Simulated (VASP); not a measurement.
Calculation: PBE GGA, VASP's PBE PAW potentials (set 64) (plane waves; VASP).

VASP input:

**POSCAR**
```
PtAl2
4.1598340
  0.0000000000   0.7071068092   0.7071068092
  0.7071068092   0.0000000000   0.7071068092
  0.7071068092   0.7071068092   0.0000000000
Al Pt
2 1
Direct
  0.2500000000   0.2500000000   0.2500000000
  0.7500000000   0.7500000000   0.7500000000
  0.0000000000   0.0000000000   0.0000000000
```

File KPOINTS:
```
Automatic mesh
0
Gamma
9 9 9
0 0 0
```

**INCAR**
```
SYSTEM = PtAl2
PREC = Accurate; ENCUT = 520; LREAL = .FALSE.
LASPH = .TRUE.
EDIFF = 1E-7; NELM = 100; ALGO = Normal
LMAXMIX = 6
ISMEAR = 1; SIGMA = 0.1
GGA = PE
ISIF = 2
LWAVE = .FALSE.; LCHARG = .FALSE.
```

POTCAR, in this order: Al Pt (PBE.64 set). Program: vasp_std.

The run wrote:

OSZICAR:
```
       N       E                     dE             d eps       ncg     rms          rms(c)
DAV:   1     0.535946580036E+02    0.53595E+02   -0.67563E+03   856   0.113E+03
DAV:   2    -0.147049958481E+02   -0.68300E+02   -0.61305E+02  1008   0.192E+02
DAV:   3    -0.167972562426E+02   -0.20923E+01   -0.20501E+01  1044   0.325E+01
DAV:   4    -0.168180341958E+02   -0.20778E-01   -0.20760E-01  1000   0.371E+00
DAV:   5    -0.168183448343E+02   -0.31064E-03   -0.31063E-03  1068   0.490E-01    0.885E+00
DAV:   6    -0.163504166456E+02    0.46793E+00   -0.24835E+00   980   0.155E+01    0.228E+00
DAV:   7    -0.162727142646E+02    0.77702E-01   -0.18369E-01   920   0.442E+00    0.171E+00
DAV:   8    -0.162427945983E+02    0.29920E-01   -0.29832E-02   972   0.174E+00    0.249E-01
DAV:   9    -0.162428114565E+02   -0.16858E-04   -0.18771E-03   996   0.423E-01    0.163E-01
DAV:  10    -0.162429466938E+02   -0.13524E-03   -0.32576E-04   948   0.153E-01    0.171E-02
DAV:  11    -0.162429441575E+02    0.25363E-05   -0.17009E-05  1004   0.441E-02    0.781E-03
DAV:  12    -0.162429457714E+02   -0.16139E-05   -0.51527E-06   920   0.175E-02    0.236E-03
DAV:  13    -0.162429456962E+02    0.75131E-07   -0.63179E-07  1032   0.818E-03
   1 F= -.16242946E+02 E0= -.16243351E+02  d E =0.121679E-02
```

### OUTCAR
```
------------------------ aborting loop because EDIFF is reached ----------------------------------------
  FORCE on cell =-STRESS in cart. coord.  units (eV):
  Direction    XX          YY          ZZ          XY          YZ          ZX
  --------------------------------------------------------------------------------------
  Total        1.3416554      1.3416554      1.3416554     -0.0000000      0.0000000      0.0000000
  in kB       42.2316939     42.2316939     42.2316939     -0.0000000      0.0000000      0.0000000
  external PRESSURE =      42.2316939 kB  Pullay stress =       0.0000000 kB
  volume of cell :       50.90
      direct lattice vectors                 reciprocal lattice vectors
     0.000000000  2.941446947  2.941446947    -0.169984368  0.169984368  0.169984368
     2.941446947  0.000000000  2.941446947     0.169984368 -0.169984368  0.169984368
     2.941446947  2.941446947  0.000000000     0.169984368  0.169984368 -0.169984368
 POSITION                                       TOTAL-FORCE (eV/Angst)
 -----------------------------------------------------------------------------------
      1.47072      1.47072      1.47072         0.000000      0.000000      0.000000
      4.41217      4.41217      4.41217         0.000000     -0.000000     -0.000000
      0.00000      0.00000      0.00000        -0.000000     -0.000000      0.000000
 -----------------------------------------------------------------------------------
    total drift:                                0.000000     -0.000000      0.000000
  FREE ENERGIE OF THE ION-ELECTRON SYSTEM (eV)
  ---------------------------------------------------
  free  energy   TOTEN  =       -16.2429456962 eV

  energy  without entropy=      -16.2441624850  energy(sigma->0) =      -16.24335129
```
(Selected blocks of OUTCAR.)

The compound is PtAl2 in the fluorite structure. This cell is one point of a volume scan, at 0.97 of the reference volume.
